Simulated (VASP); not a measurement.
```
CELL_PARAMETERS angstrom
      9.64982     0.00000     0.00000
      0.00000     9.64982     0.00000
      0.00000     0.00000     9.71431
ATOMIC_POSITIONS crystal
  Sn 0.00000 0.00000 0.00000
  Sn 0.25000 0.25000 0.16667
  Sn 0.00000 0.00000 0.33333
  Sn 0.25000 0.25000 0.50000
  Sn 0.00000 0.00000 0.66667
  Sn 0.25000 0.25000 0.83333
  Sn 0.00000 0.50000 0.00000
  Sn 0.25000 0.75000 0.16667
  Sn 0.00000 0.50000 0.33333
  Sn 0.24850 0.74592 0.49877
  Sn 0.00000 0.50000 0.66667
  Sn 0.25000 0.75000 0.83333
  Sn 0.50000 0.00000 0.00000
  Sn 0.75000 0.25000 0.16667
  Sn 0.50000 0.00000 0.33333
  Sn 0.75000 0.25000 0.50000
  Sn 0.50000 0.00000 0.66667
  Sn 0.75000 0.25000 0.83333
  Sn 0.50000 0.50000 0.00000
  Sn 0.75000 0.75000 0.16667
  Sn 0.49882 0.49599 0.33060
  Sn 0.75000 0.75000 0.50000
  Sn 0.49621 0.50122 0.66695
  Sn 0.75000 0.75000 0.83333
  O  0.15350 0.15350 0.00000
  O  0.40350 0.09650 0.16667
  O  0.09650 0.40350 0.16667
  O  0.34650 0.34650 0.00000
  O  0.15350 0.15350 0.33333
  O  0.40350 0.09650 0.50000
  O  0.09650 0.40350 0.50000
  O  0.34205 0.34879 0.33357
  O  0.15350 0.15350 0.66667
  O  0.40350 0.09650 0.83333
  O  0.09650 0.40350 0.83333
  O  0.34679 0.34256 0.66275
  O  0.15350 0.65350 0.00000
  O  0.39871 0.59684 0.16870
  O  0.09650 0.90350 0.16667
  O  0.34650 0.84650 0.00000
  O  0.15757 0.65722 0.32947
  O  0.09650 0.90350 0.50000
  O  0.34433 0.85014 0.32885
  O  0.15642 0.65524 0.66734
  O  0.39996 0.59207 0.82937
  O  0.09650 0.90350 0.83333
  O  0.34497 0.84235 0.67170
  O  0.65350 0.15350 0.00000
  O  0.90350 0.09650 0.16667
  O  0.59650 0.40350 0.16667
  O  0.84650 0.34650 0.00000
  O  0.65350 0.15350 0.33333
  O  0.90350 0.09650 0.50000
  O  0.59767 0.39868 0.49591
  O  0.84650 0.34650 0.33333
  O  0.65350 0.15350 0.66667
  O  0.90350 0.09650 0.83333
  O  0.59650 0.40350 0.83333
  O  0.84650 0.34650 0.66667
  O  0.65350 0.65350 0.00000
  O  0.90350 0.59650 0.16667
  O  0.59650 0.90350 0.16667
  O  0.84650 0.84650 0.00000
  O  0.65673 0.65078 0.33459
  O  0.90350 0.59650 0.50000
  O  0.59650 0.90350 0.50000
  O  0.84650 0.84650 0.33333
  O  0.65120 0.65671 0.67044
  O  0.90350 0.59650 0.83333
  O  0.59650 0.90350 0.83333
  O  0.84650 0.84650 0.66667
```
Cell charge +1.

The numbers are results of PBE GGA, VASP's PBE PAW potentials (set 64) (plane waves; VASP), not measurements. Numerical set-up: PREC = Normal, LREAL = Auto, ISYM = 0, NELECT = 377.0, EDIFF = 1E-5, 400 eV cut-off, 1×1×1 Γ-centred mesh, Gaussian smearing of 0.050 eV, potentials Sn O. Starting moments (MAGMOM): 71*0.0141. The cell's moment is fixed (NUPDOWN = 1).

The cell is charged, with a uniform compensating background. The supercell is sampled at Γ alone, which is coarse: total energies, pressure and levels can be off, energies of defects by several tenths of an eV.

The ions are relaxed. Which structure does the run end with?

```
CELL_PARAMETERS angstrom
      9.64982     0.00000     0.00000
      0.00000     9.64982     0.00000
      0.00000     0.00000     9.71431
ATOMIC_POSITIONS crystal
  Sn 0.00443 0.99505 0.99979
  Sn 0.24881 0.25009 0.16618
  Sn 0.99532 0.00432 0.33138
  Sn 0.24872 0.24935 0.49993
  Sn 0.99528 0.00433 0.66832
  Sn 0.24879 0.25007 0.83360
  Sn 0.99950 0.50064 0.99987
  Sn 0.25090 0.74884 0.16716
  Sn 0.99944 0.49902 0.33360
  Sn 0.23345 0.76632 0.49986
  Sn 0.99943 0.49906 0.66615
  Sn 0.25088 0.74880 0.83248
  Sn 0.49911 0.00021 0.99988
  Sn 0.75327 0.24641 0.16455
  Sn 0.50076 0.00032 0.33357
  Sn 0.74953 0.25019 0.49986
  Sn 0.50067 0.00032 0.66613
  Sn 0.75327 0.24655 0.83509
  Sn 0.49830 0.50116 0.99979
  Sn 0.74942 0.75075 0.16607
  Sn 0.51078 0.48885 0.31992
  Sn 0.75033 0.75093 0.49986
  Sn 0.51074 0.48885 0.67977
  Sn 0.74944 0.75078 0.83358
  O  0.15314 0.15164 0.99988
  O  0.40135 0.09604 0.16803
  O  0.09682 0.40388 0.16712
  O  0.34671 0.34673 0.99990
  O  0.15274 0.15398 0.33302
  O  0.40103 0.09579 0.49983
  O  0.09435 0.40078 0.49983
  O  0.34591 0.35300 0.33569
  O  0.15266 0.15407 0.66670
  O  0.40123 0.09591 0.83171
  O  0.09682 0.40393 0.83264
  O  0.34595 0.35290 0.66409
  O  0.15470 0.65237 0.99987
  O  0.40450 0.59505 0.16814
  O  0.09810 0.90147 0.17055
  O  0.34750 0.84495 0.99986
  O  0.16095 0.64772 0.33823
  O  0.08847 0.91106 0.49983
  O  0.35187 0.83889 0.33817
  O  0.16080 0.64786 0.66151
  O  0.40445 0.59500 0.83153
  O  0.09817 0.90147 0.82913
  O  0.35201 0.83874 0.66142
  O  0.65435 0.15028 0.99980
  O  0.90425 0.09539 0.16407
  O  0.60075 0.39876 0.15858
  O  0.84939 0.34541 0.99984
  O  0.64989 0.15795 0.33316
  O  0.90047 0.09913 0.49984
  O  0.58842 0.41109 0.49982
  O  0.84162 0.34990 0.33314
  O  0.64987 0.15801 0.66651
  O  0.90422 0.09540 0.83561
  O  0.60079 0.39887 0.84108
  O  0.84172 0.34983 0.66649
  O  0.65267 0.65286 0.99978
  O  0.90363 0.59839 0.16799
  O  0.59581 0.90288 0.16706
  O  0.84787 0.84637 0.99984
  O  0.64657 0.65372 0.33563
  O  0.90386 0.59862 0.49984
  O  0.59885 0.90533 0.49986
  O  0.84554 0.84694 0.33293
  O  0.64658 0.65371 0.66396
  O  0.90358 0.59832 0.83171
  O  0.59585 0.90296 0.83261
  O  0.84557 0.84695 0.66676
```
Cell charge +1. The cell ends with 1.00 μB, on the first 30 sites 0.02 0.02 0.02 0.02 0.02 0.02 0.02 0.02 0.02 0.03 0.02 0.02 0.02 0.02 0.02 0.03 0.02 0.02 0.02 0.02 0.04 0.02 0.04 0.02 0.00 0.01 0.01 0.01 0.01 0.00 μB.

How much energy does the relaxation gain?

The energy (σ→0) changes by -18.0 meV/atom, in 22 ionic steps.

The cell is a supercell with a defect, built from SnO2 (rutile): vac_O, charge +1. The unpaired electron is spread over all the Sn sites, as in a conduction-band state, and not bound at the vacancy, so the relaxed structure is not that of a vacancy with a localised electron.
